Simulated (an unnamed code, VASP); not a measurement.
# Cross-check of GeSe (puckered GeSe bilayer, AB) between VASP and the unnamed code

Wanted: the spread between two codes on one cell, functional and k mesh. The structure shown is the end of the unnamed-code relaxation below.

Program: the unnamed code. Level of theory: plane waves, with VASP 6.6.1 beside it; PBE with D3(BJ). Results are calculated unless marked as measured.

### 1. The starting structure

The cell holds 8 atoms: 4 Ge and 4 Se. Its edges and angles: a = 4.316 Å, b = 3.930 Å, c = 47.392 Å, α = 90.0°, β = 90.0°, γ = 90.0°. Vacuum lies along c.

### 2. The unnamed code: relaxation, PBE with D3(BJ)

The unnamed code runs on its default PAW (the set named soft_2) files.

This run makes the geometry at which the two programs are then compared.

input.yaml

```yaml
crystal:
  lattice:
    - [4.26, 0.0, 0.0]
    - [0.0, 3.98, 0.0]
    - [0.0, 0.0, 47.3920000006]
  atoms:
    - { symbol: Ge, position: [0.06, 0.0, 0.4135719109] }
    - { symbol: Se, position: [0.44, 0.5, 0.4156819716] }
    - { symbol: Se, position: [0.94, 0.0, 0.4662390277] }
    - { symbol: Ge, position: [0.56, 0.5, 0.4683490885] }
    - { symbol: Ge, position: [0.06, 0.5, 0.5316509115] }
    - { symbol: Se, position: [0.44, 0.0, 0.5337609723] }
    - { symbol: Se, position: [0.94, 0.5, 0.5843180284] }
    - { symbol: Ge, position: [0.56, 0.0, 0.5864280891] }
  periodic: [true, true, false]
kpoints:
  mp_grid: { grid: [8, 8, 1] }
hamiltonian:
  xc: pbe
  dispersion: d3bj
scf:
  occupations: { method: fermi_dirac, width: 0.05 }
  convergence: { dr2_threshold: 1.0e-09 }
relax:
  f_tol: 0.004
  max_steps: 90
  cell: {}
output:
  write_potential: true
  write_density: true
  volumetric_format: npy
```

Command:

```console
> dft run input.yaml --threads 4 --pin off --max-ram 12288MiB --backend cpu --events-out ev --progress --plain --runs-dir out
```

Numbers of over 12 decimals in the logs are rounded to 6 here.

Output:

```text
Warning: relax.cell: scf.convergence.dr2_threshold = 1e-9 eV is looser than the 2.41729187573e-10 eV advised for a relaxation that steers and ends on the stress (1e-10 eV for each atom of the cell: 8, times the square of relax.cell.stress_2d_tol = 0.05 N/m over 18.2 Å (the atoms' height at the walk's start and 5 Å past either face), 2.748e-2 GPa, over a crystal's default 0.05). What an SCF threshold leaves in a stress goes as its square root, and in the free energy as the threshold itself, and one threshold admits the most on a small cell: [figures from the program's tests cut] Set scf.convergence.dr2_threshold to 2.41729187573e-10 eV or tighter. [rest of the remark cut]
Engine: dft, aarch64-unknown-linux-gnu
Pseudopotentials: kind: paw
Pseudopotential: Ge, paw, valence charge 14, recommended cutoff 420 eV (normal), Ge.paw
Pseudopotential: Se, paw, valence charge 16, recommended cutoff 420 eV (normal), Se.paw
Functional definition: PBE
  parameter kappa = 0.804
  parameter beta = 0.066725
  exchange = pbe_x(kappa = kappa, mu = beta*pi^2/3)
  correlation = pbe_c(beta = beta)
Crystal: 8 atoms, lattice volume = 803.522 Å³
Basis set: ecut = 420 eV, 15757 PW (Γ), exchange–correlation on 60×54×640 points (8 copies of the dense FFT grid, shifted against one another)
Bands: 72, of which v1, the nominal top of the filled ones, is band 60 counted from 1 (59 counted from 0)
Symmetry: 4 space group operations
Space group: Pmc21 (ITA 26), of the structure as read, at distance tolerance 9.3e-5 Å
k-points: 25 of 64 (time reversal used)
Non-local potential: Ge, projectors of the file, l = 0: 2, l = 1: 2, l = 2: 3, l = 3: 1
Non-local potential: Se, projectors of the file, l = 0: 2, l = 1: 2, l = 2: 3, l = 3: 1
PAW form: soft (Blöchl's): semilocal exchange-correlation on the pseudo side does not see the compensation charge
PAW one-centre angular grid: Ge, 590 points (default); XC on 64 Gauss nodes
PAW one-centre angular grid: Se, 590 points (default); XC on 64 Gauss nodes
Initial density: superposition of atomic densities (neutral atoms: chi_scale 0, normalization atom), corrected by the library's trained network
Initial wavefunctions: pseudopotential atomic-orbital guess
Functional: x = pbe(κ = 0.804, μ = 0.219515), c = pbe(β = 0.066725)
SCF iter   1: F=—  HF=-39060.154143 eV  |F-HF|=—  |Δ(HF+E_count)|=         —  Δρ=9.93e-4  dr2=3.06e-2  ethr=1.77e-3  ⟨swp⟩=10.1  Hψ=8078  notcnv=0  defer=20
preconditioner: auto → Resta (q_TF=auto, 1.987 Å⁻¹)  ε∞=1.8  [insulator: Δε(μ)=1.312 eV  Ē_g=9.125 eV  σ=0.050 eV  W_gap=1.00  n_scr=108 (ndim 8)  ℏωp=8.3 eV  f_vac=0.746  D(μ)=0.00/eV (n_scr^D=0)  ε∞_Penn≈1.8  vacuum switching on, ρ_ref=6.0e-3 e/Å³]
SCF iter   2: F=—  HF=-39060.148513 eV  |F-HF|=—  |Δ(HF+E_count)|=   5.63e-3  Δρ=7.24e-4  dr2=4.64e-2  ethr=2.55e-5  ⟨swp⟩=3.8  Hψ=4122  notcnv=0  defer=99
SCF iter   3: F=—  HF=-39060.144162 eV  |F-HF|=—  |Δ(HF+E_count)|=   4.35e-3  Δρ=3.81e-4  dr2=4.96e-3  ethr=2.55e-5  ⟨swp⟩=2.2  Hψ=2130  notcnv=0  defer=99
SCF iter   4: F=—  HF=-39060.144097 eV  |F-HF|=—  |Δ(HF+E_count)|=   6.55e-5  Δρ=1.40e-4  dr2=3.17e-4  ethr=4.13e-6  ⟨swp⟩=2.4  Hψ=1963  notcnv=0  defer=99
SCF iter   5: F=—  HF=-39060.144204 eV  |F-HF|=—  |Δ(HF+E_count)|=   1.07e-4  Δρ=3.35e-5  dr2=1.54e-5  ethr=2.64e-7  ⟨swp⟩=3.0  Hψ=2520  notcnv=0  defer=99
SCF iter   6: F=—  HF=-39060.144197 eV  |F-HF|=—  |Δ(HF+E_count)|=   6.87e-6  Δρ=1.26e-5  dr2=1.13e-6  ethr=1.29e-8  ⟨swp⟩=3.4  Hψ=3207  notcnv=0  defer=99
SCF iter   7: F=—  HF=-39060.144266 eV  |F-HF|=—  |Δ(HF+E_count)|=   6.90e-5  Δρ=3.80e-6  dr2=1.59e-7  ethr=9.38e-10  ⟨swp⟩=3.0  Hψ=3387  notcnv=0  defer=99
SCF iter   8: F=—  HF=-39060.144266 eV  |F-HF|=—  |Δ(HF+E_count)|=   1.58e-7  Δρ=9.10e-7  dr2=6.38e-9  ethr=1.33e-10  ⟨swp⟩=3.0  Hψ=3340  notcnv=0  defer=99
SCF iter   9: F=-39060.144266 eV  HF=-39060.144266 eV  |F-HF|=9.80e-9  |Δ(HF+E_count)|=   1.47e-8  Δρ=3.31e-7  dr2=6.05e-10  ethr=1.00e-12  ⟨swp⟩=11.1  Hψ=11880  notcnv=0
SCF 1 converged in 9 iterations: F = -39060.144266 eV  dr2 = 6.05e-10
  greatest PAW one-centre occupation: 1.000 electrons in one spin orbital (limit 2), on the Se atom at site 2 (counted from 0), in its partial waves of l = 2
[...]
SCF 9 converged in 8 iterations: F = -39060.265989 eV  dr2 = 2.77e-10
relax step   9: F+E_penalty+E_count = -39060.26598881 eV  Δ(F+E_penalty+E_count) = -1.640e-5 eV  max|allowed force component| = 9.209e-4 eV/Å  Δτ_max = 0.0000 Å  P = +0.006 N/m  Ω = 803.742 Å³  fix = [c, alpha, beta]  reactions: c +0.000 N/m  stress off target by 8.05e-3 N/m on what of the cell is left free  SCF on the basis re-selected at this cell (its energy is not comparable with the rows above)  (8 SCF iters)
basis re-selected at this cell: Δ(F+E_penalty+E_count) = -1.640e-5 eV, ΔP = -0.000 N/m vs the last step (what re-selecting the basis moved, of the pressure what is left beyond the Pulay correction that the steps carried, after the strain that the cell walked since its last selection, with what the two solves' SCF thresholds leave and, on support functions, any second-order correction that the steps lacked; it is no m [...]
dispersion: the relaxed geometry stands within reach of a switch of an atom's C6, across which e_disp changes (each atom's share, over what another start of this relaxation can change, by strains that relax.cell.fix and crystal.periodic leave, which move a neighbour at the mean distance by 0.05 Å at the most, and each atom moved with its periodic images by 0.025 Å at the most, and none along a coordinate that relax.c [...]
SCF converged after 8 iterations
an eigenvalue changed by more than its tolerance at an iteration that met the thresholds in force, so the SCF went on 2 times, its first undamped step at iteration 7: the last check found none over its tolerance
Free energy (F): -39060.265989 eV
Harris-Foulkes:  -39060.265989 eV  (|F-HF|=6.04e-10)
Internal energy: -39060.265987 eV  (E = F + TS)
E sigma→0 (E₀):  -39060.265988 eV
Entropy (-TS):   -0.000001 eV (-0.000 meV/atom)
Fermi energy:    -4.051627 eV
--- Per-component energies (eV) ---
  E_band       = -3657.174925
  E_kinetic    = 909.081264
  E_local      = -657445.991703  (includes V_loc(G=0)·N_el)
  E_nonlocal   = -726.478275
  E_hartree    = 327295.932095
  E_xc         = -716.823209
  E_vxc        = -646.965768  (∫ρ·V_xc dr)
  E_paw        = -15704.408720  (= ΣΔE_a)
  E_vpaw       = -338.685276  (= ΣTr[D̂ρ^β])
  E_aug_tail   = -0.001209  (compensation charges beyond the density's cutoff)
  E_ewald      = 307330.771591
  E_disp       = -2.347822  (pairwise vdW)
  E_smearing   = -0.000001  (= −TS)
  E_closure    = 0.000000  (closes the sum)
  Σ components = -39060.265989   (vs F -39060.265989, Δ=0.00e0)
--- Forces (eV/Å), atoms counted from 1 ---
  atom   1  Ge    -0.00031615    -0.00000000    -0.00087737
  atom   2  Se     0.00072912     0.00000000     0.00013435
  atom   3  Se     0.00050797     0.00000000     0.00030481
  atom   4  Ge    -0.00092094    -0.00000000     0.00037751
  atom   5  Ge    -0.00092094    -0.00000000    -0.00037751
  atom   6  Se     0.00050797     0.00000000    -0.00030481
  atom   7  Se     0.00072912     0.00000000    -0.00013435
  atom   8  Ge    -0.00031615    -0.00000000     0.00087737
  max |Σ_I F_I| component: 1.02e-8 eV/Å
--- 2D stress c σ (N/m, compression-positive) ---
        0.008050      -0.000000       0.000000
       -0.000000       0.003070       0.000000
        0.000000       0.000000       0.000000
  P = ½ c Tr σ = 0.0056 N/m
--- Band table (eV; the first three rows and the last of 25) ---
  k-point 0: bands = [... 56 lower, -6.4137, -6.2323, -5.2105, -5.1198, -3.3822, -2.0672, -1.8745, -1.8301, ... 8 higher]
  k-point 1: bands = [... 56 lower, -6.1351, -6.0624, -5.2066, -5.1432, -3.3698, -1.9883, -1.6605, -1.4253, ... 8 higher]
  k-point 2: bands = [... 56 lower, -5.8108, -5.7223, -5.3344, -5.2867, -3.2317, -2.7721, -2.5588, -2.0028, ... 8 higher]
  k-point 24: bands = [... 56 lower, -6.3198, -6.3198, -6.3095, -6.3095, -1.6252, -1.6252, -1.4650, -1.4650, ... 8 higher]
  the weakly bound empty levels are not read free of the cell's end (no_gap_told)
--- Relaxed structure (8 steps of the walk, 8 accepted, 1 SCFs on fresh bases) ---
  F+E_penalty+E_count = -39060.26598881 eV   max|allowed force component| = 9.209e-4 eV/Å   (the final SCF, on the basis selected at the relaxed cell)
  cell:  # Å, volume = 803.7421 Å³
    - [4.315874, 0.0, 0.0]
    - [0.0, 3.929551, 0.0]
    - [0.0, 0.0, 47.3920000006]
  atoms:
    - { symbol: Ge, position: [0.045945, 0, 0.414846] }
    - { symbol: Se, position: [0.452434, 0.500000, 0.415204] }
    - { symbol: Se, position: [0.953618, 0, 0.467677] }
    - { symbol: Ge, position: [0.548002, 0.500000, 0.468514] }
    - { symbol: Ge, position: [0.048002, 0.500000, 0.531486] }
    - { symbol: Se, position: [0.453618, 0, 0.532323] }
    - { symbol: Se, position: [0.952434, 0.500000, 0.584796] }
    - { symbol: Ge, position: [0.545945, 0, 0.585154] }
```

It took 5.9 min on 4 threads of Arm Neoverse V1, shared host; peak memory 2 GiB.

The column dr2 measures how far the density is from self-consistency, as an energy; F and HF (Harris–Foulkes) agree once it is small.

### 3. VASP: single point, PBE with D3(BJ)

The same cell, functional, mesh and smearing now go to VASP, with its own data sets.

Lines of VASP's logs that name or quote its potential files are left out.

INCAR

```
SYSTEM = GeSe
PREC = Accurate
ENCUT = 410
EDIFF = 1E-06
NELM = 120
ISMEAR = -1
SIGMA = 0.05
LREAL = .FALSE.
ALGO = Normal
GGA = PE
IVDW = 12
NBANDS = 49
LORBIT = 11
LWAVE = .FALSE.
LCHARG = .FALSE.
ISIF = 2
LDIPOL = .TRUE.
IDIPOL = 3
DIPOL = 0.5 0.5 0.5
LVHAR = .TRUE.
LASPH = .TRUE.
GGA_COMPAT = .FALSE.
EFERMI = MIDGAP
NELMDL = -8
KPAR = 2
```

POSCAR

```
GeSe
1.0
    4.3158741467      0.0000000000      0.0000000000
    0.0000000000      3.9295510464      0.0000000000
    0.0000000000      0.0000000000     47.3920000006
Ge Se
4 4
Direct
    0.0459451738      0.0000000000      0.4148455577
    0.5480023341      0.5000000000      0.4685141286
    0.0480023341      0.5000000000      0.5314858714
    0.5459451738      0.0000000000      0.5851544423
    0.4524343159      0.5000000000      0.4152039427
    0.9536181761      0.0000000000      0.4676767979
    0.4536181761      0.0000000000      0.5323232021
    0.9524343159      0.5000000000      0.5847960573
```

KPOINTS

```
Automatic mesh
0
Gamma
8 8 1
0 0 0
```

PAW data sets: Ge_d and Se (PBE family, release 64).

Command:

```console
> mpirun -np 2 vasp_std
```

Output:

```text
[banner, memory and clock lines left out]
running    2 mpi-ranks, on    1 nodes
 distrk:  each k-point on    1 cores,    2 groups
 distr:  one band on    1 cores,    1 groups

 POSCAR found type information on POSCAR GeSe
 POSCAR found :  2 types and       8 ions
 LDA part: xc-table for (Slater+PW92), standard interpolation
 POSCAR, INCAR and KPOINTS ok, starting setup
 FFT: planning ... GRIDC
 FFT: planning ... GRID_SOFT
 FFT: planning ... GRID
 WAVECAR not read
 entering main loop
       N       E                     dE             d eps       ncg     rms          rms(c)
DAV:   1     0.632274052161E+03    0.63227E+03   -0.32322E+04  2882   0.150E+03
DAV:   2     0.709172059720E+02   -0.56136E+03   -0.54342E+03  3234   0.326E+02
DAV:   3    -0.277928886851E+02   -0.98710E+02   -0.96757E+02  3442   0.154E+02
DAV:   4    -0.339032858092E+02   -0.61104E+01   -0.60050E+01  2861   0.430E+01
DAV:   5    -0.341716532883E+02   -0.26837E+00   -0.26754E+00  3658   0.891E+00
DAV:   6    -0.341781126175E+02   -0.64593E-02   -0.64562E-02  3473   0.115E+00
DAV:   7    -0.341783745059E+02   -0.26189E-03   -0.26185E-03  3676   0.200E-01
DAV:   8    -0.341783832854E+02   -0.87796E-05   -0.87793E-05  3474   0.345E-02    0.661E+00
DAV:   9    -0.337578715375E+02    0.42051E+00   -0.81080E-01  3268   0.437E+00    0.417E+00
DAV:  10    -0.337401596238E+02    0.17712E-01   -0.33287E-01  3347   0.215E+00    0.854E-01
DAV:  11    -0.337305439295E+02    0.96157E-02   -0.35303E-02  3147   0.127E+00    0.247E-01
DAV:  12    -0.337291211257E+02    0.14228E-02   -0.58774E-03  2889   0.420E-01    0.104E-01
DAV:  13    -0.337287415117E+02    0.37961E-03   -0.48876E-04  3060   0.131E-01    0.540E-02
DAV:  14    -0.337279293993E+02    0.81211E-03   -0.57847E-04  3158   0.980E-02    0.214E-02
[...]
DAV:  20    -0.337287830896E+02   -0.98036E-04   -0.25562E-06  2061   0.470E-03    0.138E-03
DAV:  21    -0.337288201142E+02   -0.37025E-04   -0.13067E-06  2023   0.284E-03    0.959E-04
DAV:  22    -0.337288465599E+02   -0.26446E-04   -0.60192E-07  1812   0.188E-03    0.522E-04
DAV:  23    -0.337288640738E+02   -0.17514E-04   -0.64275E-07  1912   0.173E-03    0.286E-04
DAV:  24    -0.337288743773E+02   -0.10303E-04   -0.45673E-07  1792   0.138E-03    0.166E-04
DAV:  25    -0.337288769270E+02   -0.25497E-05   -0.58789E-08  1811   0.840E-04    0.981E-05
DAV:  26    -0.337288785146E+02   -0.15876E-05   -0.48548E-08  1671   0.557E-04    0.637E-05
DAV:  27    -0.337288793842E+02   -0.86964E-06   -0.18991E-08  1661   0.449E-04
   1 F= -.36076715E+02 E0= -.36076714E+02  d E =-.144797E-05
```

OUTCAR, selected parts (step 3):

```text
ion  position               nearest neighbor table
   1  0.046  0.000  0.415-   6 2.54   5 2.63   5 2.63
   2  0.548  0.500  0.469-   5 2.56   6 2.63   6 2.63
   3  0.048  0.500  0.531-   8 2.56   7 2.63   7 2.63
   4  0.546  0.000  0.585-   7 2.54   8 2.63   8 2.63
   5  0.452  0.500  0.415-   2 2.56   1 2.63   1 2.63
   6  0.954  0.000  0.468-   1 2.54   2 2.63   2 2.63
   7  0.454  0.000  0.532-   4 2.54   3 2.63   3 2.63
   8  0.952  0.500  0.585-   3 2.56   4 2.63   4 2.63

  LATTYP: Found a simple orthorhombic cell.
 ALAT       =     3.9295510464
 B/A-ratio  =     1.0983122743
 C/A-ratio  =    12.0604108309

 Subroutine GETGRP returns: Found  4 space group operations
 (whereof  2 operations were pure point group operations)

The static configuration has the point symmetry C_1h.
 The point group associated with its full space group is C_2v.

 Found     25 irreducible k-points:

   k-points           NKPTS =     25   k-points in BZ     NKDIM =     25   number of bands    NBANDS=     49

   dimension x,y,z NGX =    30 NGY =   28 NGZ =  320
   dimension x,y,z NGXF=    60 NGYF=   56 NGZF=  640

   ENCUT  =  410.0 eV  30.13 Ry    5.49 a.u.   7.13  6.49 78.24*2*pi/ulx,y,z

   NELECT =      80.0000    total number of electrons

 k-points in reciprocal lattice and weights: Automatic mesh
   0.00000000  0.00000000  0.00000000       0.016
   0.12500000  0.00000000  0.00000000       0.031
   0.25000000  0.00000000  0.00000000       0.031
   0.37500000  0.00000000  0.00000000       0.031
   0.50000000  0.00000000  0.00000000       0.016
   0.00000000  0.12500000  0.00000000       0.031
   0.12500000  0.12500000  0.00000000       0.062
   0.25000000  0.12500000  0.00000000       0.062
   0.37500000  0.12500000  0.00000000       0.062
[...]
0.37500000  0.50000000  0.00000000       0.031
   0.50000000  0.50000000  0.00000000       0.016

 dipolmoment           0.000000      0.000000      0.000000 electrons x Angstroem

 average (electrostatic) potential at core
       1 -81.7348       2 -81.8091       3 -81.8091       4 -81.7348       5 -60.7561
       6 -60.8478       7 -60.8478       8 -60.7561

 E-fermi :  -2.0123

 k-point     1 :       0.0000    0.0000    0.0000
  band No.  band energies     occupation
    ...
     36      -4.3857      2.00000
     37      -4.3727      2.00000
     38      -4.1931      2.00000
     39      -3.1653      2.00000
     40      -3.0751      2.00000
     41      -1.3443      0.00000
     42      -0.0320      0.00000
     43       0.1600      0.00000
     44       0.2024      0.00000
     45       0.6674      0.00000
    ...

 k-point     2 :       0.1250    0.0000    0.0000
  band No.  band energies     occupation
    ...
     36      -4.1642      2.00000
     37      -4.0614      2.00000
     38      -4.0298      2.00000
     39      -3.3490      2.00000
     40      -3.1452      2.00000
     41      -1.2836      0.00000
     42      -0.0187      0.00000
     43       0.1515      0.00000
     44       0.3618      0.00000
     45       0.4387      0.00000
    ...

 k-point     3 :       0.2500    0.0000    0.0000
  band No.  band energies     occupation
    ...
     36      -4.1306      2.00000
     37      -3.8123      2.00000
     38      -3.5658      2.00000
     39      -3.1939      2.00000
     40      -3.1474      2.00000
     41      -1.0694      0.00000
     42      -0.7913      0.00000
     43      -0.3281      0.00000
     44       0.1669      0.00000
     45       0.2806      0.00000
    ...

 Edisp (eV)   -2.34784

  Total      -0.16264    -0.15645    -0.10901     0.00000     0.00000     0.00000
  in kB      -0.32421    -0.31188    -0.21730     0.00000     0.00000     0.00000
  external pressure =       -0.28 kB  Pullay stress =        0.00 kB

  energy-cutoff  :      410.00
  volume of cell :      803.74
      direct lattice vectors                 reciprocal lattice vectors
     4.315874147  0.000000000  0.000000000     0.231702771  0.000000000  0.000000000
     0.000000000  3.929551046  0.000000000     0.000000000  0.254481998  0.000000000
     0.000000000  0.000000000 47.392000001     0.000000000  0.000000000  0.021100608

 POSITION                                       TOTAL-FORCE (eV/Angst)
 -----------------------------------------------------------------------------------
      0.19829      0.00000     19.66036        -0.013093      0.000000     -0.015773
      2.36511      1.96478     22.20382        -0.012289      0.000000      0.016840
      0.20717      1.96478     25.18818        -0.012289      0.000000     -0.016840
      2.35623      0.00000     27.73164        -0.013093      0.000000      0.015773
      1.95265      1.96478     19.67735         0.012663      0.000000     -0.013130
      4.11570      0.00000     22.16414         0.012719      0.000000      0.014381
      1.95776      0.00000     25.22786         0.012719      0.000000     -0.014381
      4.11059      1.96478     27.71465         0.012663      0.000000      0.013130
 -----------------------------------------------------------------------------------
    total drift:                               -0.011220      0.000000     -0.000072

  FREE ENERGIE OF THE ION-ELECTRON SYSTEM (eV)
  ---------------------------------------------------
  free  energy   TOTEN  =       -36.0767148551 eV

  energy  without entropy=      -36.0767134071  energy(sigma->0) =      -36.07671413

 vacuum level on the upper side and lower side of the slab         2.042         2.042

 total charge
# of ion       s       p       d       tot
------------------------------------------
    1        1.324   0.788  10.017  12.130
    2        1.323   0.778  10.020  12.121
    3        1.323   0.778  10.020  12.121
    4        1.324   0.788  10.017  12.130
    5        1.475   2.306   0.031   3.811
    6        1.476   2.305   0.034   3.815
    7        1.476   2.305   0.034   3.815
    8        1.475   2.306   0.031   3.811
--------------------------------------------------
tot         11.196  12.352  40.205  63.753

[... 3 further parts left out ...]
```

### 4. Differences

Known differences besides the potentials themselves: the unnamed code cuts the interaction across the vacuum, VASP repeats the sheet with a dipole correction (LDIPOL); the data sets hold 120 valence electrons in the unnamed code (on its default PAW (the set named soft_2) files) and 80 in VASP; the cutoff is 420 eV in the unnamed code and 410 eV in VASP. Total energies have different zeros and are not compared.

The two programs side by side:

```tsv
quantity	unnamed code	VASP	difference
gap on the k mesh (eV)	1.151	1.149	+0.002
```

The largest component of a force difference here is 16 meV/Å. A gap on the mesh is an upper bound, since the band edges may lie between its points. Where the cell holds vacuum, a pressure given here is an average over it and none of the material.

### 5. What came out

```json
{"difference in gap on the k mesh (single point, PBE with D3(BJ))": "0.0019 eV", "r.m.s. force difference (single point, PBE with D3(BJ))": "11 meV/Å"}
```

What this shows: The r.m.s. force difference is 11 meV/Å (single point, PBE with D3(BJ)), within the 12 meV/Å picked in this series as the mark of a large difference. The data sets hold unlike numbers of valence electrons (120 in the unnamed code and 80 in VASP), so part of the differences may come from the potentials. Such differences can come from data sets, numerical settings and the points named under the comparisons, not from the functional's error against experiment.

[Lines on the potential files, build, host, timing and source positions are cut from VASP's logs without a mark.]

[Logs are printed without paths, hosts, clocks, repeated set-up lines and the standing remarks that a program may print on its own settings, such as how far it seeks lower states.]

[Hosts, paths, dates, database ids (printed as entryN), source tags and the programs' standing remarks are cut or masked in the printed files.]

[VASP runs that did not converge can be left out without a line of their own.]
